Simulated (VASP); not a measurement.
# A VASP study of CdCu (PBE + D3(BJ)): structure first, properties next, part 3 of 4

What structure does CdCu take at this level, and what are its properties? The cell is invented: it takes the structure of a Materials Project entry for CdAg (space group 166 there), with some of its atoms replaced by other elements, volume scaled by an estimate. It may not be a known or stable phase.

VASP 6.6.1, plane waves and PAW; the level of theory is named at each step.

Still holding for the runs below: This run has no spin polarisation. Its electron count is odd, so without a moment it is a metal by construction.

So far. Step 3 (Second relaxation): It ends with forces that vanish by symmetry and a pressure of 0.06 GPa. The volume moved by under 0.01 %, so the volume is settled. Step 4 (Single point with fields (PBE + D3(BJ))): In this run the pressure is -0.05 GPa, small enough to go on. The relaxed cell has a = 2.873, c = 13.210 Å (conventional setting).

## (5) Band structure (PBE + D3(BJ))

Level of this step: PBE with D3(BJ); plane waves and PAW (Cd, Cu); invented cell (VASP).

Levels along the symmetry lines show where the bands peak and cross; KPOINTS_OPT computes them in the converged potential.

INCAR reads:

```
SYSTEM = CdCu
PREC = Accurate
ENCUT = 400
EDIFF = 1E-06
NELM = 100
ISMEAR = 0
SIGMA = 0.05
LREAL = .FALSE.
ALGO = Normal
GGA = PE
IVDW = 12
LORBIT = 11
LWAVE = .FALSE.
LCHARG = .FALSE.
```

POSCAR reads:

```
CdCu
1.0
    1.4363146945      0.8292570932      4.4033760212
   -1.4363146945      0.8292570932      4.4033760212
    0.0000000000     -1.6585141864      4.4033760212
Cd Cu
1 1
Direct
    0.5000000000      0.5000000000      0.5000000000
    0.0000000000      0.0000000000      0.0000000000
```

KPOINTS reads:

```
Automatic mesh
0
Gamma
9 9 9
0 0 0
```

KPOINTS_OPT reads:

```
Line mode
16
Line-mode
Reciprocal
  0.00000000   0.00000000   0.00000000 GAMMA
  0.50000000   0.00000000   0.00000000 L

  0.50000000   0.00000000   0.00000000 L
  0.50000000   0.19031037  -0.19031037 B1

  0.80968963   0.50000000   0.19031037 B
  0.50000000   0.50000000   0.50000000 Z

  0.50000000   0.50000000   0.50000000 Z
  0.00000000   0.00000000   0.00000000 GAMMA

  0.00000000   0.00000000   0.00000000 GAMMA
  0.34515518   0.00000000  -0.34515518 X

  0.65484482   0.34515518   0.00000000 Q
  0.50000000   0.50000000   0.00000000 F

  0.50000000   0.50000000   0.00000000 F
  0.65484482   0.65484482   0.19031037 P1

  0.65484482   0.65484482   0.19031037 P1
  0.50000000   0.50000000   0.50000000 Z

  0.50000000   0.00000000   0.00000000 L
  0.80968963   0.34515518   0.34515518 P
```

Potentials, in the order of the species: Cd and Cu (PBE family, release 64).

Run with:

```bash
$ mpirun -np 1 vasp_std
```

The program printed:

```text
[... set-up lines as in an earlier step ...]
 entering main loop
       N       E                     dE             d eps       ncg     rms          rms(c)
[... 14 cycles as in an earlier step ...]
   1 F= -.52079346E+01 E0= -.52077813E+01  d E =-.306729E-03
 Start KPOINTS_OPT (optional k-point list driver)
k-point batch [1-85\144]
       N       E                     dE             ncg
DAV:   1     0.978608699712E+04   -0.35051E+05     2662
DAV:   2    -0.125728941525E+04   -0.11043E+05     2564
DAV:   3    -0.156301787558E+04   -0.30573E+03     3166
DAV:   4    -0.156515037182E+04   -0.21325E+01     3089
DAV:   5    -0.156518950820E+04   -0.39136E-01     3657
DAV:   6    -0.156519021414E+04   -0.70594E-03     3139
DAV:   7    -0.156519024764E+04   -0.33495E-04     2963
DAV:   8    -0.156519024880E+04   -0.11664E-05     2276
DAV:   9    -0.156519024901E+04   -0.20751E-06     2353
k-point batch [86-144\144]
       N       E                     dE             ncg
DAV:   1     0.197819459685E+05   -0.39989E+05     1826
DAV:   2     0.121194960368E+05   -0.76624E+04     1805
DAV:   3     0.119188624024E+05   -0.20063E+03     2197
DAV:   4     0.119175503700E+05   -0.13120E+01     2001
DAV:   5     0.119175254313E+05   -0.24939E-01     2523
DAV:   6     0.119175249324E+05   -0.49888E-03     2036
DAV:   7     0.119175249085E+05   -0.23913E-04     1983
DAV:   8     0.119175249078E+05   -0.74336E-06     1473
```

It took 75 s on 1 MPI rank of Intel Xeon Platinum 8488C (Sapphire Rapids), shared host; peak memory 0.21 GiB.

Parts of OUTCAR (step 5):

```text
   NELECT =      23.0000    total number of electrons

 E-fermi :   5.2067

 Edisp (eV)   -1.03319

[... 20 parts as in an earlier step ...]

[... 2 further parts left out ...]
```

Spin-orbit coupling is off here; it would split degenerate levels.

The electronic bands at the labelled points (eV, zero at the Fermi level; # counts the bands kept):

```tsv
point	#7	#8	#9	#10	#11
Γ	-2.88	-2.52	-2.52	-1.67	1.85
0.47 of the way	-2.99	-2.64	-2.58	0.27	3.21
L	-2.79	-2.16	-1.63	-0.86	3.97
0.53 of the way	-3.03	-2.75	-0.52	-0.35	4.69
B1	-3.06	-2.70	0.78	1.30	1.63
jump to B	-3.06	-2.70	0.78	1.30	1.63
0.53 of the way	-3.02	-2.64	-2.51	-2.48	8.23
Z	-2.94	-2.94	-2.60	-2.60	10.20
0.47 of the way	-2.91	-2.91	-2.57	-2.57	5.47
Γ	-2.88	-2.52	-2.52	-1.67	1.85
0.47 of the way	-3.11	-2.68	-2.41	1.62	2.82
X	-3.05	-2.76	0.74	1.12	1.57
jump to Q	-3.05	-2.76	0.74	1.12	1.57
0.47 of the way	-2.75	-2.66	-1.15	0.93	1.04
F	-2.61	-2.41	-2.16	-0.03	0.76
0.53 of the way	-2.63	-2.16	-2.05	-0.41	0.80
P1	-2.66	-2.17	-1.57	-1.04	0.86
0.47 of the way	-2.98	-2.65	-2.56	-2.49	6.83
Z	-2.94	-2.94	-2.60	-2.60	10.20
jump to L	-2.79	-2.16	-1.63	-0.86	3.97
0.53 of the way	-2.74	-2.17	-1.45	-0.98	1.83
P	-2.66	-2.17	-1.57	-1.04	0.86
```

Of the projections kept (Cd, Cu), the largest for each band there; the rest of the weight can lie on other orbitals:

```tsv
point	#7	#8	#9	#10	#11
Γ	Cu 0.99	Cu 0.99	Cu 0.99	Cd 0.55	Cu 0.59
L	Cu 0.99	Cu 1.00	Cd 0.70	Cu 0.82	Cu 0.62
B1	Cu 0.96	Cu 0.96	Cd 0.67	Cu 0.60	Cd 0.59
B	Cu 0.96	Cu 0.96	Cd 0.67	Cu 0.60	Cd 0.59
Z	Cu 1.00	Cu 1.00	Cu 1.00	Cu 1.00	Cu 0.53
Γ	Cu 0.99	Cu 0.99	Cu 0.99	Cd 0.55	Cu 0.59
```

The electronic bands as a text plot (rows in eV, shown from -8.0 to 8.0 only; labels by their first letter):

```
    7.7 |
    7.0 |                  *                             *
    6.3 |                         *
    5.7 |
    5.0 |                 *
    4.3 |         ****   *         *                    *
    3.7 |    **  *                         **
    3.0 |   *   *       *                 ** *                *
    2.3 | **   *      *             *   ***     *      *
    1.7 |*     *       *             ***      **               *
    1.0 |     *       **                 *     ********         *
    0.3 |    *  *       *               *     *   **
   -0.3 |   *       **                          *   *
   -1.0 | **     ****   *             **         *   *        ***
   -1.7 |*       **      **         **      **    *  **       **
   -2.3 |***********    ********************     ****************
   -3.0 |****************************************** *************
   -3.7 |************* ****     *   ********** *********     ****
   -4.3 |        ***     * *       *        *         * *     **
   -5.0 |       *         * *     *                    * *
   -5.7 |      *           * *             *            * *
   -6.3 |                   * ** *                       * *
   -7.0 |     *              *  *         *               * **
   -7.7 |    *                ***        *                 ***
         Γ       L    B|B       Z    Γ        X|Q   FP      Z|L P
```

There is no gap at this level.

## (6) Density of states (PBE + D3(BJ))

A density of states needs more k-points than a total energy; ISMEAR = -5 takes tetrahedra, and LORBIT projects the states on the PAW spheres. The mesh is finer than in the run before.

INCAR, as its differences from that of step 5:

```diff
@@ -5,3 +5,3 @@
 NELM = 100
-ISMEAR = 0
+ISMEAR = -5
 SIGMA = 0.05
@@ -14 +14,2 @@
 LCHARG = .FALSE.
+NEDOS = 2001
```

POSCAR is that of step 5.

KPOINTS reads:

```
Automatic mesh
0
Gamma
13 13 13
0 0 0
```

Run with:

```bash
$ mpirun -np 1 vasp_std
```

The program printed:

```text
[... set-up lines as in an earlier step ...]
 entering main loop
       N       E                     dE             d eps       ncg     rms          rms(c)
DAV:   1     0.135912167809E+03    0.13591E+03   -0.10366E+04  7193   0.175E+03
DAV:   2    -0.102284086424E+01   -0.13694E+03   -0.13286E+03  6972   0.343E+02
DAV:   3    -0.488389481719E+01   -0.38611E+01   -0.38495E+01  8666   0.750E+01
DAV:   4    -0.490939448514E+01   -0.25500E-01   -0.25498E-01  7910   0.537E+00
DAV:   5    -0.490981969460E+01   -0.42521E-03   -0.42531E-03  9983   0.714E-01    0.957E+00
DAV:   6    -0.482482425149E+01    0.84995E-01   -0.12978E+01  7005   0.777E+01    0.545E+00
DAV:   7    -0.415841576831E+01    0.66641E+00   -0.31626E+00  8064   0.493E+01    0.380E+00
DAV:   8    -0.415948444461E+01   -0.10687E-02   -0.12850E-01 10449   0.456E+00    0.186E+00
DAV:   9    -0.415005292006E+01    0.94315E-02   -0.11616E-01  8180   0.766E+00    0.347E-01
DAV:  10    -0.414793557133E+01    0.21173E-02   -0.18655E-02  8309   0.319E+00    0.104E-01
DAV:  11    -0.414783876364E+01    0.96808E-04   -0.14605E-03  8862   0.860E-01    0.477E-02
DAV:  12    -0.414783291333E+01    0.58503E-05   -0.25492E-05 10150   0.707E-02    0.261E-02
DAV:  13    -0.414781984913E+01    0.13064E-04   -0.19545E-05  8460   0.949E-02    0.224E-03
DAV:  14    -0.414781929410E+01    0.55503E-06   -0.38309E-07  4312   0.109E-02
   1 F= -.51810082E+01 E0= -.51810082E+01  d E =0.000000E+00
 -----------------------------------------------------------------------------
|                                                                             |
|           W    W    AA    RRRRR   N    N  II  N    N   GGGG   !!!           |
|           W    W   A  A   R    R  NN   N  II  NN   N  G    G  !!!           |
|           W    W  A    A  R    R  N N  N  II  N N  N  G       !!!           |
|           W WW W  AAAAAA  RRRRR   N  N N  II  N  N N  G  GGG   !            |
|           WW  WW  A    A  R   R   N   NN  II  N   NN  G    G                |
|           W    W  A    A  R    R  N    N  II  N    N   GGGG   !!!           |
|                                                                             |
|     Tetrahedron method does not include variations of the Fermi             |
|     occupations, so forces and stress will be inaccurate. We suggest        |
|     using a different smearing scheme ISMEAR = 1 or 2 for metals in         |
|     relaxations.                                                            |
|                                                                             |
 -----------------------------------------------------------------------------
```

It took 2.2 min on 1 MPI rank; peak memory 0.24 GiB.

From OUTCAR (step 6):

```text
   k-points           NKPTS =    231   k-points in BZ     NKDIM =    231   number of bands    NBANDS=     15

   NELECT =      23.0000    total number of electrons

 E-fermi :   5.1071

 k-point     1 :       0.0000    0.0000    0.0000
  band No.  band energies     occupation
    ...
      8       2.3308      2.00000
      9       2.3308      2.00000
     10       2.6797      2.00000
     11       2.6797      2.00000
     12       3.5319      2.00000
     13       7.0568      0.00000
     14      20.2135      0.00000
     15      20.8552      0.00000

 Edisp (eV)   -1.03319

  Total       0.01725     0.01725    -0.06985     0.00000     0.00000     0.00000
  in kB       0.87817     0.87817    -3.55622     0.00000     0.00000     0.00000
  external pressure =       -0.60 kB  Pullay stress =        0.00 kB

 POSITION                                       TOTAL-FORCE (eV/Angst)
 -----------------------------------------------------------------------------------
      0.00000      0.00000      6.60506        -0.000000      0.000000      0.000000
      0.00000      0.00000      0.00000         0.000000     -0.000000      0.000000
 -----------------------------------------------------------------------------------
    total drift:                               -0.000000     -0.000000     -0.000000

  FREE ENERGIE OF THE ION-ELECTRON SYSTEM (eV)
  ---------------------------------------------------
  free  energy   TOTEN  =        -5.1810081588 eV

  energy  without entropy=       -5.1810081588  energy(sigma->0) =       -5.18100816

[... 6 parts as in an earlier step ...]

[... 10 further parts left out ...]
```

With tetrahedra the forces and stress of a metal are not exact derivatives of the energy.

Numbers from this step:

| Item | Value |
| --- | --- |
| irreducible k-points | 231 |
| free energy (TOTEN) | -5.181 eV |
| Fermi energy | 5.107 eV |
| pressure | -0.06000 GPa |
| DOS at the Fermi level | 0.5781 states/eV/cell |

The density of states has structure finer than the step of the table below, so its rows give means over 0.5 eV, whole bins alone (the curve runs from -11.7 to 4.66 eV). Peaks (eV: height): total -9.53: 8.94, -9.21: 7.95, -8.87: 14.1, -8.75: 8.87, -3.07: 10.0, -2.87: 9.70, -2.59: 11.3; Cu d -3.35: 4.18, -3.07: 8.64, -2.87: 8.59, -2.59: 10.5; Cd d -9.53: 8.11, -9.21: 7.18, -8.87: 13.1, -8.75: 8.13.

States under -11.7 eV and over 4.7 eV are left out. Table of density of states by energy, zero at the Fermi level; means over each step; values in states/eV/cell:

```tsv
energy (eV)	total	Cu d	Cd d
-11.0	0	0	0
-10.5	0.402	0.00146	0.352
-10.0	3.73	0.0151	3.26
-9.5	4.89	0.0222	4.38
-9.0	7.56	0.0454	6.89
-8.5	3.30	0.0122	2.98
-8.0	0.381	0.00160	0.185
-7.5	0.288	0.00375	0.0332
-7.0	0.288	0.00743	0.0270
-6.5	0.302	0.0124	0.0248
-6.0	0.341	0.0217	0.0263
-5.5	0.393	0.0386	0.0296
-5.0	0.474	0.0750	0.0337
-4.5	0.670	0.183	0.0403
-4.0	1.10	0.506	0.0542
-3.5	3.45	2.62	0.0728
-3.0	7.10	6.16	0.0913
-2.5	6.59	6.03	0.0820
-2.0	1.90	1.55	0.0276
-1.5	0.960	0.510	0.0326
-1.0	0.611	0.228	0.0270
-0.5	0.599	0.166	0.0291
0.0	0.595	0.124	0.0302
0.5	0.493	0.0846	0.0268
1.0	0.499	0.0792	0.0306
1.5	0.612	0.0955	0.0412
2.0	0.611	0.0856	0.0419
2.5	0.576	0.0734	0.0416
3.0	0.537	0.0626	0.0381
3.5	0.625	0.0660	0.0431
4.0	0.636	0.0620	0.0436
```

The finer mesh and the other smearing move the Fermi level by -0.10 eV from the 9×9×9 run, one measure of the sampling error in the zero of the bands above.

(Continued in part 4 of 4.)

[Lines on the potential files, build, host, timing and source positions are cut from VASP's logs without a mark.]

[Logs are printed without paths, hosts, clocks, repeated set-up lines and the standing remarks that a program may print on its own settings, such as how far it seeks lower states.]

[Hosts, paths, dates, database ids (printed as entryN), source tags and the programs' standing remarks are cut or masked in the printed files.]

[A measured line is paired with the nearest computed mode of its activity, which favours agreement.]

[In band tables of VASP the shares of atoms and orbitals are scaled to a sum of 1 inside the atoms' spheres.]
